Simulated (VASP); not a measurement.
# Si (a cell with a defect) in VASP: notebook, part 2 of 3

VASP 6.6.1.

**3. Single point, PBE**

The input, INCAR:

```
PREC = Accurate
ENCUT = 400
EDIFF = 1E-6
ISMEAR = -1
SIGMA = 0.05
LREAL = F
LASPH = T
NELM = 120
ALGO = Normal
ISIF = 2
LWAVE = F
LCHARG = F
GGA = PE
NBANDS = 48
GGA_COMPAT = F
```

The input, KPOINTS:

```
regular mesh
0
Gamma
  2 2 2
```

The input, POSCAR:

```
Si
1.0
    0.0000000000      5.4300000000      5.4300000000
    5.4300000000      0.0000000000      5.4300000000
    5.4300000000      5.4300000000      0.0000000000
Si
17
Direct
   -0.0250000000      0.0661418048      0.0294935543
    0.1339410681      0.1844935543      0.1325598527
   -0.0211970534      0.0405524862      0.5072559853
    0.1300184162      0.1118232044      0.6655616943
   -0.0200184162      0.5574401473     -0.0352486188
    0.1128637201      0.6880386740      0.1208195212
    0.0258103131      0.4924401473      0.4867311234
    0.1333057090      0.6493646409      0.6037845304
    0.5124033149      0.0490515654     -0.0207274401
    0.6113996317      0.1368692449      0.1561141805
    0.4986372007      0.0097237569      0.5256353591
    0.5994751381      0.1697882136      0.6204143646
    0.4872928177      0.5283057090      0.0546593002
    0.6172283610      0.6956813996      0.1220534070
    0.4974585635      0.5671086556      0.4894106814
    0.6459300184      0.6204972376      0.6598526703
    0.3540423573      0.4417403315      0.9059392265
```

Potentials or basis: VASP PAW PBE potentials, release 64 (Si).

On the command line:

```sh
cat potpaw_PBE.64/Si/POTCAR > POTCAR
mpirun -np 1 vasp_std > vasp.out
```

OUTCAR:

```text
PREC = Accurate
   ENCUT = 400
   EDIFF = 1E-6
   ISMEAR = -1
   LREAL = F
   LASPH = T
   NELM = 120
   ISIF = 2
   GGA = PE

 ion  position               nearest neighbor table
   1  0.975  0.066  0.029-  10 2.31   4 2.34   6 2.38   2 2.40
   2  0.134  0.184  0.133-   3 2.37   9 2.39   5 2.39   1 2.40  17 2.60
   3  0.979  0.041  0.507-   2 2.37  12 2.38   4 2.42   8 2.46
   4  0.130  0.112  0.666-  11 2.32   1 2.34   7 2.41   3 2.42
   5  0.980  0.557  0.965-   8 2.28  14 2.30   2 2.39  17 2.41   6 2.63
   6  0.113  0.688  0.121-   7 2.35  13 2.38   1 2.38  17 2.51   5 2.63
   7  0.026  0.492  0.487-   6 2.35   8 2.40  16 2.41   4 2.41
   8  0.133  0.649  0.604-   5 2.28  15 2.31   7 2.40   3 2.46  17 2.89
   9  0.512  0.049  0.979-  14 2.22  12 2.26  10 2.31   2 2.39  17 2.49
  10  0.611  0.137  0.156-   1 2.31   9 2.31  11 2.32  13 2.47  17 2.78
  11  0.499  0.010  0.526-  12 2.25   4 2.32  10 2.32  16 2.45
  12  0.599  0.170  0.620-  11 2.25   9 2.26   3 2.38  15 2.50  17 3.04
  13  0.487  0.528  0.055-  14 2.32  17 2.32   6 2.38  10 2.47  16 2.49
  14  0.617  0.696  0.122-   9 2.22   5 2.30  15 2.30  13 2.32
  15  0.497  0.567  0.489-  14 2.30   8 2.31  16 2.38  12 2.50  17 2.61
  16  0.646  0.620  0.660-  15 2.38   7 2.41  11 2.45  13 2.49  17 2.59
  17  0.354  0.442  0.906-  13 2.32   5 2.41   9 2.49   6 2.51  16 2.59   2 2.60  15 2.61  10 2.78
                             8 2.89  12 3.04

  LATTYP: Found a face centered cubic cell.
 ALAT       =    10.8600000000

  Lattice vectors:

 A1 = (   0.0000000000,   5.4300000000,   5.4300000000)
 A2 = (   5.4300000000,   0.0000000000,   5.4300000000)
 A3 = (   5.4300000000,   5.4300000000,   0.0000000000)

Analysis of symmetry for initial positions (statically):
=====================================================================
 Subroutine PRICEL returns:
 Original cell was already a primitive cell.

[... 156 lines left out ...]
  Fermi-wavevector in a.u.,A,eV,Ry     =   0.976715  1.845724 12.979587  0.953973
  Thomas-Fermi vector in A             =   2.107356
   LORBIT       =      0    0 simple, 1 ext, 2 COOP (PROOUT), +10 PAW based schemes
   GGA     = PE    functional components
   LHFCALC =     F    Hartree Fock is set to
   AEXX    =    0.0000 exact exchange contribution
   IVDW    =     0    specifies the selected vdW correction
   LEPSILON=     F    determine dielectric tensor
   LRPA    =     F    only Hartree local field effects (RPA)
 non-spin polarized calculation
  energy-cutoff  :      400.00
  volume of cell :      320.21
 maximum number of plane-waves:      5817
   NGX = 25   NGY = 25   NGZ = 25

 number of electron      68.0000000 magnetization

 Free energy of the ion-electron system (eV)
  ---------------------------------------------------
  ext. energy  EPLUGINS =         0.00000000
  ---------------------------------------------------
  free energy    TOTEN  =       -86.69831279 eV

  energy without entropy =      -86.64362589  energy(sigma->0) =      -86.67096934

 E-fermi :   6.8338     XC(G=0):  -9.7123

 val. band max:        6.8214853069   @ k =   0.5000   0.5000   0.0000
 cond. band min:       6.8523630296   @ k =   0.0000   0.0000   0.0000
 fundamental gap:      0.0308777228
 Fermi energy:         6.8338127641

 k-point     1 :       0.0000    0.0000    0.0000
  band No.  band energies     occupation
      1      -6.3053      2.00000
      2      -3.8266      2.00000
      3      -3.6447      2.00000
      4      -3.6193      2.00000
      5      -3.4465      2.00000
      6      -2.8919      2.00000
[... 381 lines left out ...]
     45      10.2420      0.00000
     46      10.3153      0.00000
 [bands above 46 left out]

------------------------ aborting loop because EDIFF is reached ----------------------------------------

  FORCE on cell =-STRESS in cart. coord.  units (eV):
  Direction    XX          YY          ZZ          XY          YZ          ZX
  --------------------------------------------------------------------------------------
  -------------------------------------------------------------------------------------
  Total        9.0117627      7.7739797      8.5856835      2.0937463      1.6743699     -2.3020110
  in kB       45.0911015     38.8977517     42.9591788     10.4762331      8.3778486    -11.5183027
  external PRESSURE =      42.3160107 kB  Pullay stress =       0.0000000 kB

 VOLUME and BASIS-vectors are now :
 -----------------------------------------------------------------------------
  energy-cutoff  :      400.00
  volume of cell :      320.21
      direct lattice vectors                 reciprocal lattice vectors
     0.000000000  5.430000000  5.430000000    -0.092081031  0.092081031  0.092081031
     5.430000000  0.000000000  5.430000000     0.092081031 -0.092081031  0.092081031
     5.430000000  5.430000000  0.000000000     0.092081031  0.092081031 -0.092081031

 POSITION                                       TOTAL-FORCE (eV/Angst)
 -----------------------------------------------------------------------------------
      0.51930      5.45440      5.65340        -0.490602      0.510494      0.187643
      1.72160      1.44710      1.72910        -0.169727     -0.332656     -0.911353
      2.97460      8.06930      5.53510        -0.330470      0.683949     -0.190484
      4.22120      4.32000      1.31320         0.118947     -1.292308      0.203264
      8.26550     10.55990      8.34820         0.747839      0.937479     -0.006983
      4.39210      1.26890      4.34890         0.062992     -0.183381     -0.631824
[... 9 lines left out ...]
      6.95230      7.09040      6.87670         0.313953     -0.198303      0.704273
      7.31790      6.84170      4.32110        -0.579818     -0.555836      0.147161
 -----------------------------------------------------------------------------------
    total drift:                               -0.000057     -0.000088     -0.000018

  FREE ENERGIE OF THE ION-ELECTRON SYSTEM (eV)
  ---------------------------------------------------
  free  energy   TOTEN  =       -86.6983127893 eV

  energy  without entropy=      -86.6436258899  energy(sigma->0) =      -86.67096934
```

OSZICAR:

```text
N       E                     dE             d eps       ncg     rms          rms(c)
DAV:   1     0.138668860981E+03    0.13867E+03   -0.22244E+04   768   0.949E+02
DAV:   2    -0.749842416885E+02   -0.21365E+03   -0.20252E+03   912   0.158E+02
DAV:   3    -0.880258071056E+02   -0.13042E+02   -0.12730E+02   992   0.350E+01
DAV:   4    -0.882991171606E+02   -0.27331E+00   -0.27214E+00   968   0.620E+00
DAV:   5    -0.883056563624E+02   -0.65392E-02   -0.65342E-02   936   0.892E-01    0.143E+01
DAV:   6    -0.871240521671E+02    0.11816E+01   -0.10004E+00   896   0.305E+00    0.862E+00
DAV:   7    -0.866933487764E+02    0.43070E+00   -0.12636E+00   936   0.329E+00    0.102E+00
DAV:   8    -0.866971353079E+02   -0.37865E-02   -0.78092E-02   904   0.102E+00    0.533E-01
DAV:   9    -0.866975303838E+02   -0.39508E-03   -0.81203E-03   928   0.303E-01    0.232E-01
DAV:  10    -0.866980794161E+02   -0.54903E-03   -0.11399E-03   912   0.116E-01    0.988E-02
DAV:  11    -0.866982912418E+02   -0.21183E-03   -0.25538E-04   904   0.607E-02    0.338E-02
DAV:  12    -0.866983089530E+02   -0.17711E-04   -0.20743E-05   936   0.170E-02    0.118E-02
DAV:  13    -0.866983126417E+02   -0.36887E-05   -0.62888E-06   896   0.911E-03    0.293E-03
DAV:  14    -0.866983127893E+02   -0.14752E-06   -0.19179E-07   576   0.168E-03
   1 F= -.86698313E+02 E0= -.86670969E+02  d E =-.546869E-01
```

Run time: 2.2 min. Hardware: 1 thread of Intel Xeon 8481C, shared host; peak memory 0.34 GiB.

Results:

| Property | Result |
| --- | --- |
| Free energy | -86.6983 eV |
| Pressure | 4.2 GPa |
| Largest force | 2.048 eV/Å |
| Band gap on the k mesh | zero (bands 34 and 35 overlap by 0.42 eV) |

Forces on the atoms (eV/Å):
```
Si  -0.491  0.510  0.188
Si  -0.170 -0.333 -0.911
Si  -0.330  0.684 -0.190
Si   0.119 -1.292  0.203
Si   0.748  0.937 -0.007
Si   0.063 -0.183 -0.632
Si   0.677  0.304 -0.092
Si   0.107 -1.433  0.323
Si   1.017 -0.485 -0.269
Si   0.626 -0.067  0.689
Si  -0.900  0.298 -1.034
Si   0.240 -0.075  2.033
Si  -0.424  0.257  0.289
Si  -0.634  0.645 -0.604
Si  -0.382  0.987 -0.836
Si   0.314 -0.198  0.704
Si  -0.580 -0.556  0.147
```

Caveat: the k points lie up to 0.50 Å⁻¹ apart.

**4. Single point, PBE**

The input, INCAR:

```
ALGO     = Normal         # electronic algorithm
EDIFF    = 1E-6           # SCF threshold, eV
ENCUT    = 400            # plane-wave cutoff, eV
GGA      = PE             # functional
GGA_COMPAT= False        
ISIF     = 2              # what is computed and relaxed
ISMEAR   = -1             # smearing method
LASPH    = True           # aspherical terms in the spheres
LCHARG   = False          # write CHGCAR
LREAL    = False          # projectors in reciprocal space
LWAVE    = False          # write WAVECAR
NBANDS   = 48             # bands
NELM     = 120            # most SCF steps
PREC     = Accurate       # precision mode
SIGMA    = 0.05           # smearing width, eV
```

The input, KPOINTS:

```
k-points
0
Gamma
  2 2 2
```

The input, POSCAR:

```
Si
1.0
    0.0000000000      5.4300000000      5.4300000000
    5.4300000000      0.0000000000      5.4300000000
    5.4300000000      5.4300000000      0.0000000000
Si
17
Direct
    0.0318508287     -0.0088489871      0.0550184162
    0.0990699816      0.2362523020      0.1207642726
    0.0110405157      0.1163259669      0.5217955801
    0.1502302026      0.1614272560      0.6883333333
   -0.1655064457      0.6164456722      0.0563535912
    0.0239502762      0.6614088398      0.1697329650
    0.0502854512      0.5689226519      0.5062154696
    0.0827440147      0.7021731123      0.6853222836
    0.5232320442      0.0244290976      0.0191436464
    0.6688674033      0.1447237569      0.1339871087
    0.4891344383      0.0275138122      0.5183057090
    0.6478268877      0.1534622468      0.6210497238
    0.6344751381      0.5322099448     -0.0355985267
    0.3639871087      0.7187200737      0.2295488029
    0.4419705341      0.5251197053      0.5694475138
    0.6508011050      0.6573941068      0.5853683241
    0.3532228361      0.4325230203      0.9757458564
```

On the command line:

```sh
cat potpaw_PBE.64/Si/POTCAR > POTCAR
mpirun -np 1 vasp_std > vasp.out
```

It took 1.9 min on 1 thread of Intel Xeon 8481C, shared host; peak memory 0.34 GiB.

It converged, with:

```
Free energy            : -85.1014 eV
Pressure               : -0.1 GPa
Largest force          : 2.861 eV/Å
Band gap on the k mesh : zero (bands 34 and 35 overlap by 0.08 eV)
```

Forces on the atoms (eV/Å):
```
Si   0.665  0.485  1.678
Si   0.505  0.802 -0.638
Si  -1.897 -1.358 -1.402
Si   1.702 -1.320  0.292
Si  -1.066 -0.896 -0.314
Si  -0.498  1.407 -0.190
Si  -0.932 -0.421 -1.730
Si   2.199 -0.282  0.541
Si  -0.548 -0.329 -0.283
Si   1.165 -0.831 -0.660
Si  -1.516  1.275  2.065
Si   0.844  0.372 -0.434
Si   0.064 -0.233 -0.676
Si  -0.446 -0.110  0.679
Si  -0.756  0.703  0.483
Si   0.278  1.064  0.441
Si   0.236 -0.328  0.149
```

Stress tensor (GPa, compression positive):
```
 1.32  0.19  0.57
 0.19 -0.47  3.06
 0.57  3.06 -1.14
```

Levels at points of the mesh, in eV from the Fermi level:
| k point | band 31 | band 32 | band 33 | band 34 | band 35 | band 36 | band 37 | band 38 |
| --- | --- | --- | --- | --- | --- | --- | --- | --- |
| (0.00, 0.00, 0.00) | -0.83 | -0.76 | -0.47 | -0.34 | -0.05 | 0.17 | 0.42 | 0.65 |
| (0.50, 0.00, 0.00) | -0.82 | -0.77 | -0.54 | -0.36 | 0.11 | 0.61 | 0.87 | 0.96 |
| (0.00, 0.50, 0.00) | -1.20 | -0.76 | -0.54 | 0.02 | 0.19 | 0.61 | 0.63 | 0.96 |
| (0.00, 0.00, 0.50) | -1.16 | -0.92 | -0.69 | -0.41 | 0.00 | 0.53 | 0.79 | 1.06 |
| (0.50, 0.50, 0.50) | -1.18 | -1.00 | -0.48 | -0.07 | 0.37 | 0.56 | 0.83 | 0.97 |
| (0.50, 0.50, 0.00) | -1.23 | -0.98 | -0.70 | 0.03 | 0.08 | 0.82 | 1.39 | 1.60 |
| (0.00, 0.50, 0.50) | -1.20 | -1.16 | -0.81 | -0.09 | 0.56 | 0.91 | 1.10 | 1.24 |
| (0.50, 0.00, 0.50) | -1.26 | -0.99 | -0.59 | -0.22 | 0.59 | 0.82 | 1.26 | 1.31 |

Caveat: the k points lie up to 0.50 Å⁻¹ apart; the atoms stand as in a frame of molecular dynamics.

**5. Single point, PBE**

The input, INCAR:

```
SYSTEM = Si
ALGO     = Normal         ! electronic algorithm
EDIFF    = 1E-6           ! SCF threshold, eV
ENCUT    = 400            ! plane-wave cutoff, eV
GGA      = PE             ! functional
GGA_COMPAT= .FALSE.      
ISIF     = 2              ! what is computed and relaxed
ISMEAR   = -1             ! smearing method
LASPH    = .TRUE.         ! aspherical terms in the spheres
LCHARG   = .FALSE.        ! write CHGCAR
LREAL    = .FALSE.        ! projectors in reciprocal space
LWAVE    = .FALSE.        ! write WAVECAR
NBANDS   = 48             ! bands
NELM     = 120            ! most SCF steps
PREC     = Accurate       ! precision mode
SIGMA    = 0.05           ! smearing width, eV
```

The input, KPOINTS:

```
k-points
0
G
  2 2 2
  0 0 0
```

The input, POSCAR:

```
Si
1.0
    0.0000000000      5.4300000000      5.4300000000
    5.4300000000      0.0000000000      5.4300000000
    5.4300000000      5.4300000000      0.0000000000
Si
17
Direct
    0.0551749540     -0.0119152855     -0.0090239411
    0.1065101289      0.1555156538      0.1189226519
    0.0036003683      0.0435635359      0.4974861878
    0.1573204420      0.1494198895      0.6051104972
    0.0219521179      0.5095948435     -0.0241804788
    0.1434162063      0.6412246777      0.1514456722
    0.0133057090      0.5314640884      0.5181860037
    0.1808655617      0.6402394107      0.6034254144
    0.5030755064     -0.0048250460      0.0274585635
    0.6877163904      0.1144198895      0.0979926335
    0.5477440147      0.0103222836      0.4678729282
    0.6342081031      0.1066758748      0.6415193370
    0.5187108656      0.5290976059     -0.0168139963
    0.6704051565      0.6408471455      0.1237569061
    0.5412983425      0.4972467772      0.4754604052
    0.6606261510      0.6481399632      0.5823572744
    0.4297053407      0.3771454880      0.8689318600
```

On the command line:

```sh
cat potpaw_PBE.64/Si/POTCAR > POTCAR
mpirun -np 1 vasp_std > vasp.out
```

Run time: 92 s. Hardware: 1 thread of Intel Xeon 8481C, shared host; peak memory 0.34 GiB.

The run converged. Its results:

```yaml
Free_energy: -86.1374 eV
Pressure: 5.7 GPa
Largest_force: 2.405 eV/Å
Band_gap_on_the_k_mesh: zero (bands 34 and 35 overlap by 0.32 eV)
```

Forces in eV/Å, atoms in the order of the input:
```
Si  -0.345 -1.872  0.730
Si   0.019  2.081 -0.019
Si  -1.222  0.278 -0.703
Si   0.222  0.644  0.338
Si   0.637  0.907  2.135
Si  -1.866 -0.009 -1.183
Si  -1.133  0.680 -0.101
Si   1.604 -1.314  0.134
Si   0.567 -1.103  0.315
Si   0.798 -0.631  0.178
Si   0.439 -1.229 -0.586
Si   0.539  0.506  0.903
Si   0.443  1.373  1.144
Si  -1.170 -1.386 -0.855
Si  -0.031  1.349 -0.710
Si   0.671  0.254 -1.036
Si  -0.174 -0.526 -0.684
```

Stress tensor (GPa, compression positive):
```
 5.61 -0.41  0.86
-0.41  5.70  0.66
 0.86  0.66  5.92
```

Levels at points of the mesh, in eV from the Fermi level:
| k point | band 30 | band 31 | band 32 | band 33 | band 34 | band 35 | band 36 | band 37 | band 38 | band 39 |
| --- | --- | --- | --- | --- | --- | --- | --- | --- | --- | --- |
| (0.00, 0.00, 0.00) | -1.44 | -0.92 | -0.86 | -0.67 | -0.42 | -0.29 | 0.09 | 0.15 | 0.18 | 0.33 |
| (0.50, 0.00, 0.00) | -1.50 | -1.34 | -1.24 | -1.20 | -0.32 | 0.33 | 0.74 | 0.82 | 0.94 | 1.23 |
| (0.00, 0.50, 0.00) | -1.61 | -1.49 | -1.16 | -0.99 | -0.39 | 0.29 | 0.54 | 0.76 | 0.80 | 1.22 |
| (0.00, 0.00, 0.50) | -1.56 | -1.42 | -1.12 | -1.02 | -0.38 | 0.32 | 0.46 | 0.75 | 0.80 | 1.20 |
| (0.50, 0.50, 0.50) | -1.48 | -1.45 | -1.41 | -1.25 | -0.52 | 0.35 | 0.48 | 0.82 | 1.04 | 1.17 |
| (0.50, 0.50, 0.00) | -2.04 | -1.88 | -1.53 | -0.92 | -0.07 | 0.71 | 0.89 | 1.04 | 1.09 | 1.59 |
| (0.00, 0.50, 0.50) | -2.11 | -1.76 | -1.71 | -1.07 | -0.02 | 0.66 | 0.82 | 1.00 | 1.27 | 1.79 |
| (0.50, 0.00, 0.50) | -1.90 | -1.83 | -1.69 | -1.00 | 0.02 | 0.71 | 0.88 | 1.13 | 1.18 | 1.67 |

Caveat: the k points lie up to 0.50 Å⁻¹ apart.

(Part 2 of 3 ends here.)

The gap in the log of VASP goes by the Fermi energy; the results here count the filled bands.